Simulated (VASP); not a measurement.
Calculation: PBEsol GGA, VASP's PBE PAW potentials (set 64) (plane waves; VASP).

Input for VASP

INCAR:
```
SYSTEM = CoF2
PREC = Accurate; ENCUT = 400; LREAL = F
LASPH = T
EDIFF = 1E-6; NELM = 100; ALGO = Normal
LMAXMIX = 4
ISMEAR = 0; SIGMA = 0.1
GGA = PS
MAGMOM = 2*3.0 4*0.0
ISPIN = 2
ISIF = 2
LWAVE = F; LCHARG = F; LORBIT = 11
```

**KPOINTS**
```
Automatic mesh
0
Gamma
1 1 1
0 0 0
```

**POSCAR**
```
CoF2
1
    4.6950000000     0.0000000000     0.0000000000
    0.0000000000     4.6950000000     0.0000000000
    0.0000000000     0.0000000000     3.1817000000
Co F
2 4
Direct
  0.0000000000   0.0000000000   0.0000000000
  0.5000000000   0.5000000000   0.5000000000
  0.3034600000   0.3034600000   0.0000000000
  0.1965400000   0.8034600000   0.5000000000
  0.6965400000   0.6965400000   0.0000000000
  0.8034600000   0.1965400000   0.5000000000
```

POTCAR, in this order: Co F (PBE.64 set). Program: vasp_std.

### Question
What will the output report for the largest plane-wave count, number of space-group operations, FFT grid (NGX, NGY, NGZ)?

### Answer

```yaml
largest_plane_wave_count: 1243
number_of_space_group_operations: 16
FFT grid (NGX, NGY, NGZ): 32 × 32 × 24
```

The structure comes from a measured CoF2 entry (P4_2/mnm) of the Crystallography Open Database, whose conditions weren't checked. The cell was not relaxed at this level. The k-mesh is coarse (spacing up to 1.97 per Å, 2π included), so energies and forces from this run may not be converged in it. The run is one of a series of settings (KPOINTS 1×1×1 Γ-centred mesh against the base run), some of them coarse on purpose.
